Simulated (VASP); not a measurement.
# FePb with LDA: from relaxation to properties, part 4 of 5

Aim: relax FePb, then compute properties on the relaxed cell. The cell is invented: it takes the structure of a Materials Project entry for MgZr (space group 221 there), with all of its atoms replaced by other elements, volume scaled by an estimate. It may not be a known or stable phase.

VASP 6.6.1, plane waves and PAW; the level of theory is named at each step.

Still holding for the runs below: The cell holds one magnetic atom, so no antiferromagnetic order fits into it. The k-mesh is coarse for a metal.

So far, moment of the cell, from the last line of the log (μB): step 2 (rough relaxation of the start cell) 2.24; step 3 (relaxing cell and atoms (LDA)) 1.77; step 7 (total and projected DOS (LDA)) 1.78.

**8. Zone-centre phonons (LDA)**

Level of this step: LDA, spin-polarised from a ferromagnetic start; plane waves and PAW (Pb_d, Fe); invented cell (VASP).

Zone-centre modes test whether the atoms sit at a minimum within this cell. IBRION = 8 takes the force constants from linear response, which needs tightly converged orbitals.

INCAR

```
SYSTEM = FePb
PREC = Accurate
ENCUT = 400
EDIFF = 1E-08
NELM = 100
ISMEAR = 1
SIGMA = 0.2
LREAL = .FALSE.
ALGO = Normal
GGA = CA
NBANDS = 18
ISPIN = 2
MAGMOM = -0.067 1.868
LMAXMIX = 4
LORBIT = 11
LWAVE = .FALSE.
LCHARG = .FALSE.
IBRION = 8
ISIF = 2
```

POSCAR

```
FePb
1.0
    3.2300018626      0.0000000000      0.0000000000
    0.0000000000      3.2300018626      0.0000000000
    0.0000000000      0.0000000000      3.2300018626
Pb Fe
1 1
Direct
    0.5000000000      0.5000000000      0.5000000000
    0.0000000000      0.0000000000      0.0000000000
```

KPOINTS

```
Automatic mesh
0
Gamma
7 7 7
0 0 0
```

PAW data sets: Pb_d and Fe (LDA family, release 64).

The run is started by

```bash
> mpirun -np 1 vasp_std
```

Output:

```text
[... set-up lines as in an earlier step ...]
 entering main loop
       N       E                     dE             d eps       ncg     rms          rms(c)
DAV:   1     0.170667587638E+03    0.17067E+03   -0.92616E+03  1472   0.133E+03
DAV:   2    -0.410399731057E+01   -0.17477E+03   -0.16944E+03  1442   0.322E+02
DAV:   3    -0.126869395635E+02   -0.85829E+01   -0.85021E+01  1640   0.932E+01
DAV:   4    -0.128721941807E+02   -0.18525E+00   -0.18517E+00  1728   0.140E+01
DAV:   5    -0.128789655031E+02   -0.67713E-02   -0.67710E-02  1780   0.247E+00    0.865E+00
DAV:   6    -0.143445277780E+02   -0.14656E+01   -0.24225E+01  1620   0.503E+01    0.148E+01
DAV:   7    -0.121149862730E+02    0.22295E+01   -0.90892E+00  1580   0.373E+01    0.190E+00
DAV:   8    -0.121168598783E+02   -0.18736E-02   -0.19522E-01  1660   0.377E+00    0.129E+00
DAV:   9    -0.121139119785E+02    0.29479E-02   -0.21043E-02  2044   0.148E+00    0.628E-01
DAV:  10    -0.121135839513E+02    0.32803E-03   -0.42955E-03  2066   0.688E-01    0.251E-01
DAV:  11    -0.121133420201E+02    0.24193E-03   -0.10226E-03  1986   0.396E-01    0.971E-02
DAV:  12    -0.121132754199E+02    0.66600E-04   -0.11650E-04  2218   0.104E-01    0.408E-02
DAV:  13    -0.121132691108E+02    0.63091E-05   -0.16673E-05  1974   0.337E-02    0.614E-03
DAV:  14    -0.121132691854E+02   -0.74595E-07   -0.12033E-06  2058   0.133E-02    0.287E-03
DAV:  15    -0.121132692174E+02   -0.31969E-07   -0.80090E-08  1876   0.308E-03    0.932E-04
DAV:  16    -0.121132692233E+02   -0.59235E-08   -0.70766E-09   906   0.925E-04
   1 F= -.12113269E+02 E0= -.12111870E+02  d E =-.419653E-02  mag=     1.7722
 Linear response reoptimize wavefunctions to high precision
DAV:   1    -0.121132692234E+02   -0.91859E-10   -0.21996E-09  1090   0.536E-04
DAV:   2    -0.121132692234E+02   -0.12733E-10   -0.23511E-10   828   0.133E-04
 Linear response DOF=           2
 Linear response progress:
  Degree of freedom:   1/  2
       N       E                     dE             d eps       ncg     rms          rms(c)
RMM:   1    -0.319821725250E+00   -0.31982E+00    0.79090E-03  3683   0.587E+00
RMM:   2    -0.324643677317E+00   -0.48220E-02   -0.25463E-02  4613   0.134E+00    0.545E-02
RMM:   3    -0.324991413017E+00   -0.34774E-03   -0.35146E-03  5042   0.476E-01    0.276E-02
RMM:   4    -0.324892080174E+00    0.99333E-04   -0.37553E-04  5305   0.170E-01    0.879E-03
RMM:   5    -0.324900128559E+00   -0.80484E-05   -0.58513E-05  5339   0.642E-02    0.417E-03
RMM:   6    -0.324902894623E+00   -0.27661E-05   -0.99034E-06  5111   0.260E-02    0.274E-03
RMM:   7    -0.324906256095E+00   -0.33615E-05   -0.17619E-06  4797   0.109E-02    0.173E-03
RMM:   8    -0.324908403255E+00   -0.21472E-05   -0.37248E-07  5011   0.484E-03    0.416E-04
RMM:   9    -0.324907918700E+00    0.48456E-06   -0.13457E-07  5546   0.228E-03    0.202E-04
RMM:  10    -0.324907511974E+00    0.40673E-06   -0.41395E-08  5571   0.108E-03    0.915E-05
RMM:  11    -0.324907359177E+00    0.15280E-06   -0.28869E-08  5677   0.591E-04    0.568E-05
RMM:  12    -0.324907068058E+00    0.29112E-06   -0.16226E-08  5567   0.348E-04    0.147E-05
RMM:  13    -0.324907035431E+00    0.32626E-07   -0.12230E-08  5773   0.234E-04    0.479E-06
RMM:  14    -0.324907045259E+00   -0.98278E-08   -0.13067E-08  5884   0.179E-04    0.154E-06
 first order change of Fermi-energy   0.43005E-03
 force on displaced ion       1 direction 1 :  -3.759   0.000  -0.000
 Linear response progress:
  Degree of freedom:   2/  2
       N       E                     dE             d eps       ncg     rms          rms(c)
RMM:   1    -0.168160598666E+00   -0.16816E+00   -0.90028E-02  4971   0.227E+00
RMM:   2    -0.166707262907E+00    0.14533E-02   -0.36575E-03  4547   0.484E-01    0.563E-01
RMM:   3    -0.166425862025E+00    0.28140E-03   -0.25818E-03  4642   0.284E-01    0.262E-01
RMM:   4    -0.166634023237E+00   -0.20816E-03   -0.26684E-04  5080   0.130E-01    0.344E-02
RMM:   5    -0.166692802386E+00   -0.58779E-04   -0.54500E-05  5153   0.568E-02    0.156E-02
RMM:   6    -0.166749595340E+00   -0.56793E-04   -0.13292E-05  5169   0.273E-02    0.502E-03
RMM:   7    -0.166749654854E+00   -0.59515E-07   -0.22565E-06  4645   0.125E-02    0.294E-03
RMM:   8    -0.166747388137E+00    0.22667E-05   -0.58624E-07  4550   0.683E-03    0.154E-03
RMM:   9    -0.166745148884E+00    0.22393E-05   -0.14484E-07  5066   0.299E-03    0.550E-04
RMM:  10    -0.166745120280E+00    0.28604E-07   -0.29320E-08  5483   0.121E-03    0.246E-04
RMM:  11    -0.166744315138E+00    0.80514E-06   -0.78112E-09  5409   0.453E-04    0.887E-05
RMM:  12    -0.166743818429E+00    0.49671E-06   -0.47721E-09  5533   0.200E-04    0.345E-05
RMM:  13    -0.166743705792E+00    0.11264E-06   -0.46336E-09  5600   0.100E-04    0.150E-05
RMM:  14    -0.166743657006E+00    0.48786E-07   -0.44946E-09  5738   0.652E-05    0.744E-06
RMM:  15    -0.166743604148E+00    0.52858E-07   -0.44311E-09  5723   0.496E-05    0.272E-06
RMM:  16    -0.166743601690E+00    0.24584E-08   -0.44000E-09  5474   0.429E-05    0.930E-07
 first order change of Fermi-energy   0.20125E-02
 force on displaced ion       2 direction 1 :  -3.741   0.000  -0.000
 Linear response finished
```

It took 2.4 min on 1 MPI rank of AMD EPYC 7R43, shared host; peak memory 0.16 GiB.

Parts of OUTCAR (step 8):

```text
   NELECT =      22.0000    total number of electrons

  Total       -0.0105809     -0.0105809     -0.0105809     -0.0000000     -0.0000000     -0.0000000
  in kB       -0.5030645     -0.5030645     -0.5030645     -0.0000000     -0.0000000     -0.0000000
  external PRESSURE =      -0.5030645 kB  Pullay stress =       0.0000000 kB

 Eigenvectors and eigenvalues of the dynamical matrix
 ----------------------------------------------------

   1 f  =    4.561227 THz    28.659037 2PiTHz  152.146171 cm-1    18.863713 meV
             X         Y         Z           dx          dy          dz
      1.615001  1.615001  1.615001    -0.461672    0.000000   -0.000000
      0.000000  0.000000  0.000000     0.887050   -0.000000    0.000000

   2 f  =    4.561227 THz    28.659037 2PiTHz  152.146171 cm-1    18.863713 meV
             X         Y         Z           dx          dy          dz
      1.615001  1.615001  1.615001     0.000000    0.461672    0.000000
      0.000000  0.000000  0.000000    -0.000000   -0.887050    0.000000

   3 f  =    4.561227 THz    28.659037 2PiTHz  152.146171 cm-1    18.863713 meV
             X         Y         Z           dx          dy          dz
      1.615001  1.615001  1.615001     0.000000    0.000000   -0.461672
      0.000000  0.000000  0.000000    -0.000000    0.000000    0.887050

   4 f/i=    0.004645 THz     0.029182 2PiTHz    0.154924 cm-1     0.019208 meV
             X         Y         Z           dx          dy          dz
      1.615001  1.615001  1.615001     0.000000   -0.887050   -0.000000
      0.000000  0.000000  0.000000    -0.000000   -0.461672    0.000000

   5 f/i=    0.004645 THz     0.029182 2PiTHz    0.154924 cm-1     0.019208 meV
             X         Y         Z           dx          dy          dz
      1.615001  1.615001  1.615001    -0.000000   -0.000000    0.887050
      0.000000  0.000000  0.000000     0.000000    0.000000    0.461672

   6 f/i=    0.004645 THz     0.029182 2PiTHz    0.154924 cm-1     0.019208 meV
             X         Y         Z           dx          dy          dz
      1.615001  1.615001  1.615001    -0.887050    0.000000   -0.000000
      0.000000  0.000000  0.000000    -0.461672   -0.000000    0.000000

 ELASTIC MODULI CONTR FROM IONIC RELAXATION (kBar)
 Direction    XX          YY          ZZ          XY          YZ          ZX
 --------------------------------------------------------------------------------
 XX           0.0000      0.0000      0.0000      0.0000      0.0000      0.0000
 YY           0.0000      0.0000      0.0000      0.0000      0.0000      0.0000
 ZZ           0.0000      0.0000      0.0000      0.0000      0.0000      0.0000
 XY           0.0000      0.0000      0.0000      0.0000      0.0000      0.0000
 YZ           0.0000      0.0000      0.0000      0.0000      0.0000      0.0000
 ZX           0.0000      0.0000      0.0000      0.0000      0.0000      0.0000
 --------------------------------------------------------------------------------

[... 10 parts as in an earlier step ...]

[... 3 further parts left out ...]
```

Energies printed during the response cycles are not total energies of the cell.

This step gave:

```
bands                                             : 18
irreducible k-points                              : 20
pressure of the cell                              : -0.05031 GPa
largest force of the cell                         : 0 eV/Å
Fermi energy                                      : 9.140 eV
moment of the cell, from the last line of the log : 1.772 μB
```

Modes at Γ, with each element's share of the kinetic energy:

```csv
mode,frequency (cm⁻¹),symmetry,Pb %,Fe %
1,-0.2,acoustic,79,21
2,-0.2,acoustic,79,21
3,-0.2,acoustic,79,21
4,152.1,T1u,21,79
5,152.1,T1u,21,79
6,152.1,T1u,21,79
```

Displacements in mode 4 (152.1 cm⁻¹), the largest set to 1:
```
Pb1  0.00  0.00 -0.27
Fe2  0.00  0.00  1.00
```

The three acoustic modes lie within 0.2 cm⁻¹ of zero, and all others are real. By the characters of their eigenvectors the optical modes sort into (cm⁻¹) infrared active: T1u 152.

**9. Volume scan with LDA, volume scale 0.94**

An equation of state needs energies on both sides of the minimum, all on one mesh and cutoff.

Changes to INCAR since step 8:

```diff
@@ -3,3 +3,3 @@
 ENCUT = 400
-EDIFF = 1E-08
+EDIFF = 1E-06
 NELM = 100
@@ -17,3 +17,2 @@
 LCHARG = .FALSE.
-IBRION = 8
 ISIF = 2
```

POSCAR

```
FePb
1.0
    3.1640649557      0.0000000000      0.0000000000
    0.0000000000      3.1640649557      0.0000000000
    0.0000000000      0.0000000000      3.1640649557
Pb Fe
1 1
Direct
    0.5000000000      0.5000000000      0.5000000000
    0.0000000000      0.0000000000      0.0000000000
```

KPOINTS is that of step 8.

The run is started by

```bash
> mpirun -np 1 vasp_std
```

Output:

```text
[... set-up lines as in an earlier step ...]
 entering main loop
       N       E                     dE             d eps       ncg     rms          rms(c)
DAV:   1     0.165575555599E+03    0.16558E+03   -0.93965E+03  1504   0.135E+03
DAV:   2    -0.421223631934E+01   -0.16979E+03   -0.16451E+03  1440   0.319E+02
DAV:   3    -0.126144921686E+02   -0.84023E+01   -0.82829E+01  1628   0.912E+01
DAV:   4    -0.127923866203E+02   -0.17789E+00   -0.17775E+00  1750   0.136E+01
DAV:   5    -0.127987857645E+02   -0.63991E-02   -0.63988E-02  1828   0.237E+00    0.852E+00
DAV:   6    -0.138382963871E+02   -0.10395E+01   -0.19692E+01  1620   0.468E+01    0.124E+01
DAV:   7    -0.121004870838E+02    0.17378E+01   -0.71719E+00  1586   0.343E+01    0.183E+00
DAV:   8    -0.120826477223E+02    0.17839E-01   -0.15724E-01  1674   0.377E+00    0.118E+00
DAV:   9    -0.120774356650E+02    0.52121E-02   -0.13024E-02  2056   0.134E+00    0.382E-01
DAV:  10    -0.120762556199E+02    0.11800E-02   -0.19368E-03  2014   0.548E-01    0.132E-01
DAV:  11    -0.120760368339E+02    0.21879E-03   -0.39339E-04  2026   0.282E-01    0.564E-02
DAV:  12    -0.120760187854E+02    0.18048E-04   -0.17607E-05  2042   0.439E-02    0.211E-02
DAV:  13    -0.120760137147E+02    0.50708E-05   -0.82565E-06  1632   0.210E-02    0.613E-03
DAV:  14    -0.120760139698E+02   -0.25516E-06   -0.83225E-07   966   0.997E-03
   1 F= -.12076014E+02 E0= -.12073558E+02  d E =-.736837E-02  mag=     1.4307
```

Run time: 23 s. Hardware: 1 MPI rank; peak memory 0.1 GiB.

From OUTCAR (step 9):

```text
   ENCUT  =  400.0 eV  29.40 Ry    5.42 a.u.   5.16  5.16  5.16*2*pi/ulx,y,z

   NELECT =      22.0000    total number of electrons

 E-fermi :   9.9014

 spin component 1
 k-point     1 :       0.0000    0.0000    0.0000
  band No.  band energies     occupation
    ...
      7       7.5774      1.00000
      8       7.5774      1.00000
      9       8.9310      1.00000
     10       8.9310      1.00000
     11       8.9310      1.00000
     12      12.8640     -0.00000
     13      12.8640     -0.00000
     14      12.8640     -0.00000
     15      17.1202      0.00000
     16      19.9419      0.00000
    ...

 k-point     2 :       0.1429    0.0000    0.0000
  band No.  band energies     occupation
    ...
      7       7.3935      1.00000
      8       7.5618      1.00000
      9       8.6645      1.00000
     10       8.6645      1.00000
     11       8.9098      1.00000
     12      10.9001     -0.00000
     13      13.5626     -0.00000
     14      13.5626     -0.00000
     15      18.0606      0.00000
     16      20.0213      0.00000
    ...

  Total        1.1672043      1.1672043      1.1672043      0.0000000      0.0000000     -0.0000000
  in kB       59.0365912     59.0365912     59.0365912      0.0000000      0.0000000     -0.0000000
  external PRESSURE =      59.0365912 kB  Pullay stress =       0.0000000 kB

 POSITION                                       TOTAL-FORCE (eV/Angst)
 -----------------------------------------------------------------------------------
      1.58203      1.58203      1.58203         0.000000      0.000000      0.000000
      0.00000      0.00000      0.00000         0.000000      0.000000      0.000000
 -----------------------------------------------------------------------------------
    total drift:                                0.000000      0.000000     -0.000000

  FREE ENERGIE OF THE ION-ELECTRON SYSTEM (eV)
  ---------------------------------------------------
  free  energy   TOTEN  =       -12.0760139698 eV

  energy  without entropy=      -12.0686456027  energy(sigma->0) =      -12.07355785

 magnetization (x)
# of ion       s       p       d       tot
------------------------------------------
    1       -0.008  -0.056  -0.000  -0.064
    2        0.008   0.001   1.502   1.511
--------------------------------------------------
tot          0.000  -0.056   1.502   1.447

[... 4 parts as in an earlier step ...]

[... 17 further parts left out ...]
```

The scan keeps the cell's shape and the fractional positions fixed.

This step gave:

```yaml
free_energy_toten: -12.08 eV
energy_at_zero_smearing: -12.07 eV
fermi_energy: 9.901 eV
pressure: 5.904 GPa
moment_of_the_cell_from_the_last_line_of_the_log: 1.431 μB
```

Spin moment in the PAW sphere by atom:

```csv
atom,spin moment in the PAW sphere (μB)
Pb1,-0.06
Fe2,1.51
```

The pressure here is 5.90 GPa.

**10. Volume scan with LDA, volume scale 0.96**

INCAR is that of step 9.

POSCAR

```
FePb
1.0
    3.1863478375      0.0000000000      0.0000000000
    0.0000000000      3.1863478375      0.0000000000
    0.0000000000      0.0000000000      3.1863478375
Pb Fe
1 1
Direct
    0.5000000000      0.5000000000      0.5000000000
    0.0000000000      0.0000000000      0.0000000000
```

KPOINTS is that of step 9.

The run is started by

```bash
> mpirun -np 1 vasp_std
```

Output:

```text
[... set-up lines as in an earlier step ...]
 entering main loop
       N       E                     dE             d eps       ncg     rms          rms(c)
DAV:   1     0.166492315166E+03    0.16649E+03   -0.92882E+03  1480   0.136E+03
DAV:   2    -0.430245681037E+01   -0.17079E+03   -0.16561E+03  1448   0.322E+02
DAV:   3    -0.126509099493E+02   -0.83485E+01   -0.82518E+01  1644   0.922E+01
DAV:   4    -0.128306167838E+02   -0.17971E+00   -0.17963E+00  1764   0.136E+01
DAV:   5    -0.128372034326E+02   -0.65866E-02   -0.65862E-02  1840   0.241E+00    0.852E+00
DAV:   6    -0.140117771763E+02   -0.11746E+01   -0.21192E+01  1626   0.480E+01    0.131E+01
DAV:   7    -0.121149731848E+02    0.18968E+01   -0.77757E+00  1588   0.354E+01    0.184E+00
DAV:   8    -0.121037911931E+02    0.11182E-01   -0.16781E-01  1658   0.374E+00    0.119E+00
DAV:   9    -0.120982952829E+02    0.54959E-02   -0.15406E-02  2044   0.138E+00    0.430E-01
DAV:  10    -0.120970684864E+02    0.12268E-02   -0.22702E-03  2056   0.555E-01    0.153E-01
DAV:  11    -0.120968058489E+02    0.26264E-03   -0.46598E-04  2052   0.305E-01    0.619E-02
DAV:  12    -0.120967821035E+02    0.23745E-04   -0.24170E-05  2136   0.518E-02    0.234E-02
DAV:  13    -0.120967777912E+02    0.43123E-05   -0.72047E-06  1716   0.208E-02    0.485E-03
DAV:  14    -0.120967780959E+02   -0.30473E-06   -0.77475E-07   922   0.797E-03
   1 F= -.12096778E+02 E0= -.12093978E+02  d E =-.840132E-02  mag=     1.5350
```

It took 26 s on 1 MPI rank; peak memory 0.11 GiB.

From OUTCAR (step 10):

```text
   ENCUT  =  400.0 eV  29.40 Ry    5.42 a.u.   5.20  5.20  5.20*2*pi/ulx,y,z

   NELECT =      22.0000    total number of electrons

 E-fermi :   9.6313

 spin component 1
 k-point     1 :       0.0000    0.0000    0.0000
  band No.  band energies     occupation
    ...
      7       7.2852      1.00000
      8       7.2852      1.00000
      9       8.5752      1.00000
     10       8.5752      1.00000
     11       8.5752      1.00000
     12      12.5309     -0.00000
     13      12.5309     -0.00000
     14      12.5309     -0.00000
     15      16.5361      0.00000
     16      19.4855      0.00000
    ...

 k-point     2 :       0.1429    0.0000    0.0000
  band No.  band energies     occupation
    ...
      7       7.1107      1.00000
      8       7.2722      1.00000
      9       8.3238      1.00000
     10       8.3238      1.00000
     11       8.5556      1.00000
     12      10.5551     -0.00000
     13      13.2052     -0.00000
     14      13.2052     -0.00000
     15      17.5039      0.00000
     16      19.5688      0.00000
    ...

  Total        0.6873973      0.6873973      0.6873973     -0.0000000      0.0000000     -0.0000000
  in kB       34.0438654     34.0438654     34.0438654     -0.0000000      0.0000000     -0.0000000
  external PRESSURE =      34.0438654 kB  Pullay stress =       0.0000000 kB

 POSITION                                       TOTAL-FORCE (eV/Angst)
 -----------------------------------------------------------------------------------
      1.59317      1.59317      1.59317         0.000000      0.000000      0.000000
      0.00000      0.00000      0.00000         0.000000      0.000000      0.000000
 -----------------------------------------------------------------------------------
    total drift:                                0.000000      0.000000     -0.000000

  FREE ENERGIE OF THE ION-ELECTRON SYSTEM (eV)
  ---------------------------------------------------
  free  energy   TOTEN  =       -12.0967780959 eV

  energy  without entropy=      -12.0883767796  energy(sigma->0) =      -12.09397766

 magnetization (x)
# of ion       s       p       d       tot
------------------------------------------
    1       -0.007  -0.060  -0.000  -0.067
    2        0.009   0.000   1.612   1.621
--------------------------------------------------
tot          0.002  -0.060   1.611   1.554

[... 4 parts as in an earlier step ...]

[... 17 further parts left out ...]
```

Numbers from this step:

* free energy (TOTEN): -12.10 eV
* energy at zero smearing: -12.09 eV
* Fermi energy: 9.631 eV
* pressure: 3.404 GPa
* moment of the cell, from the last line of the log: 1.535 μB

Spin moment in the PAW sphere by atom:

```csv
atom,spin moment in the PAW sphere (μB)
Pb1,-0.07
Fe2,1.62
```

The pressure falls from 5.90 to 3.40 GPa.

The run ends at a pressure of 3.40 GPa.

(Part 4 of 5 ends here.)

[Lines on the potential files, build, host, timing and source positions are cut from VASP's logs without a mark.]

[Logs are printed without paths, hosts, clocks, repeated set-up lines and the standing remarks that a program may print on its own settings, such as how far it seeks lower states.]

[Hosts, paths, dates, database ids (printed as entryN), source tags and the programs' standing remarks are cut or masked in the printed files.]

[A measured line is paired with the nearest computed mode of its activity, which favours agreement.]

[In band tables of VASP the shares of atoms and orbitals are scaled to a sum of 1 inside the atoms' spheres.]
